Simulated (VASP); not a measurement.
Output of a VASP run:

OSZICAR:
```
       N       E                     dE             d eps       ncg     rms          rms(c)
DAV:   1     0.435610729526E+02    0.43561E+02   -0.43936E+03   248   0.684E+02
DAV:   2    -0.138662370180E+02   -0.57427E+02   -0.53190E+02   324   0.132E+02
DAV:   3    -0.177028659045E+02   -0.38366E+01   -0.38273E+01   312   0.394E+01
DAV:   4    -0.177470479073E+02   -0.44182E-01   -0.44168E-01   284   0.487E+00
DAV:   5    -0.177475948642E+02   -0.54696E-03   -0.54691E-03   316   0.540E-01    0.442E+00
DAV:   6    -0.170582277449E+02    0.68937E+00   -0.11984E+00   244   0.536E+00    0.275E+00
DAV:   7    -0.169534951911E+02    0.10473E+00   -0.38173E-01   284   0.303E+00    0.135E+00
DAV:   8    -0.169493053158E+02    0.41899E-02   -0.11503E-02   264   0.685E-01    0.227E-01
DAV:   9    -0.169492191683E+02    0.86148E-04   -0.22061E-04   316   0.979E-02    0.132E-01
DAV:  10    -0.169492833575E+02   -0.64189E-04   -0.23844E-04   256   0.797E-02    0.360E-02
DAV:  11    -0.169492789485E+02    0.44090E-05   -0.13553E-05   280   0.201E-02    0.115E-02
DAV:  12    -0.169492790584E+02   -0.10984E-06   -0.14757E-06   200   0.735E-03
   1 F= -.16949279E+02 E0= -.16949279E+02  d E =-.124365E-20
```

**OUTCAR**
```
------------------------ aborting loop because EDIFF is reached ----------------------------------------
  FORCE on cell =-STRESS in cart. coord.  units (eV):
  Direction    XX          YY          ZZ          XY          YZ          ZX
  --------------------------------------------------------------------------------------
  Total        0.6668125      0.6668123      0.6054958      0.0000001      0.0000000      0.0000000
  in kB       10.7895303     10.7895267      9.7973794      0.0000015      0.0000000      0.0000000
  external PRESSURE =      10.4588121 kB  Pullay stress =       0.0000000 kB
  volume of cell :       99.02
      direct lattice vectors                 reciprocal lattice vectors
     4.137041000  0.000000000  0.000000000     0.241718658  0.139556322  0.000000000
    -2.068520000  3.582782000  0.000000000     0.000000000  0.279112712  0.000000000
     0.000000000  0.000000000  6.680386000     0.000000000  0.000000000  0.149691949
 POSITION                                       TOTAL-FORCE (eV/Angst)
 -----------------------------------------------------------------------------------
      2.06852      1.19426      3.32890        -0.000000     -0.000000     -0.014351
     -0.00000      2.38852      6.66910        -0.000000      0.000000     -0.014351
      2.06852      1.19426      5.85663         0.000000      0.000000      0.014351
     -0.00000      2.38852      2.51643        -0.000000      0.000000      0.014351
 -----------------------------------------------------------------------------------
    total drift:                               -0.000762      0.000441     -0.000092
  FREE ENERGIE OF THE ION-ELECTRON SYSTEM (eV)
  ---------------------------------------------------
  free  energy   TOTEN  =       -16.9492790584 eV

  energy  without entropy=      -16.9492790584  energy(sigma->0) =      -16.94927906
```
(Selected blocks of OUTCAR.)

File POSCAR:
```
MgSe
1
    4.1370410000     0.0000000000     0.0000000000
   -2.0685200000     3.5827820000     0.0000000000
    0.0000000000     0.0000000000     6.6803860000
Mg Se
2 2
Direct
  0.6666670000   0.3333330000   0.4983100000
  0.3333330000   0.6666670000   0.9983100000
  0.6666670000   0.3333330000   0.8766900000
  0.3333330000   0.6666670000   0.3766900000
```

Q: Reconstruct the remaining input files.

A: Several could match; the one computed here: the input of the run itself, LDA (Ceperley-Alder, Perdew-Zunger), plane waves, VASP's LDA PAW potentials (set 64).

### INCAR
```
SYSTEM = MgSe
PREC = Accurate
ENCUT = 300
EDIFF = 1E-6
NELM = 100
ALGO = Normal
LREAL = .FALSE.
LASPH = .TRUE.
ISMEAR = 0
SIGMA = 0.01
LMAXMIX = 4
LWAVE = .FALSE.
LCHARG = .FALSE.
ISIF = 2
```

KPOINTS:
```
kpoints
0
gamma
 5 5 3
```

POTCAR, in this order: Mg Se (LDA.64 set). Program: vasp_std.

The structure comes from a computed database's MgSe entry (P6_3mc); how it stands against other phases isn't given here. The cell was not relaxed at this level, and its volume differs by -5.9 % from the start's.
